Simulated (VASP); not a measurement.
Consider the following.

```yaml
crystal:
  lattice:
    - [1.61445, -2.79630, 0.00000]
    - [1.61445, 2.79630, 0.00000]
    - [0.00000, 0.00000, 5.17331]
  atoms:
    - { symbol: Zr, position: [0.33333, 0.66667, 0.25000] }
    - { symbol: Zr, position: [0.66667, 0.33333, 0.75000] }
```

Level of theory: PBE GGA, VASP's PBE PAW potentials (set 64) (plane waves; VASP). Settings: 480 eV cut-off, 12×12×8 Γ-centred mesh, first-order Methfessel-Paxton smearing of 0.10 eV, potentials Zr_sv.

Each row applies one change to this cell, which was relaxed at other settings and keeps the small stress of the first row; at a fixed cut-off the stress holds a Pulay part, so it need not integrate to ΔE exactly. Stress is in GPa, positive when the cell is compressed.

| change | ΔE (meV/atom) | σxx | σyy | σzz | largest shear component, with its sign (GPa) | largest force (eV/Å) |
|---|---|---|---|---|---|---|
| none | 0.0 | 0.37 | 0.37 | -0.01 | 0.00 | 0.000 |
| uniaxial strain of +2.0 % along y | ___ | ___ | ___ | ___ | ___ | ___ |
| isotropic strain of +1.5 % | ___ | ___ | ___ | ___ | ___ | ___ |
| uniaxial strain of -1.0 % along x | 1.8 | 1.94 | 0.99 | 0.67 | 0.00 | 0.017 |
| atom 1 (Zr) moved by 0.025 Å along y | 0.2 | 0.52 | 0.22 | -0.01 | 0.00 | 0.029 |
| atom 1 (Zr) moved by -0.075 Å along x | 1.7 | 0.36 | 0.26 | 0.02 | -0.46 | 0.083 |
| atom 1 (Zr) moved by 0.025 Å along x | 0.2 | 0.37 | 0.36 | -0.01 | 0.16 | 0.030 |

Q: Some entries are withheld; supply them.

A: 
- isotropic strain of +1.5 %, ΔE (meV/atom): 11.6
- isotropic strain of +1.5 %, σxx: -3.52
- isotropic strain of +1.5 %, σyy: -3.52
- isotropic strain of +1.5 %, σzz: -3.98
- isotropic strain of +1.5 %, largest shear component, with its sign (GPa): 0.00
- isotropic strain of +1.5 %, largest force (eV/Å): 0.000
- uniaxial strain of +2.0 % along y, ΔE (meV/atom): 3.1
- uniaxial strain of +2.0 % along y, σxx: -0.77
- uniaxial strain of +2.0 % along y, σyy: -2.59
- uniaxial strain of +2.0 % along y, σzz: -1.29
- uniaxial strain of +2.0 % along y, largest shear component, with its sign (GPa): 0.00
- uniaxial strain of +2.0 % along y, largest force (eV/Å): 0.035

Failed runs are left out, and for metals the shear rows, which the mesh's noise covers.

The compound is Zr in the hcp structure.
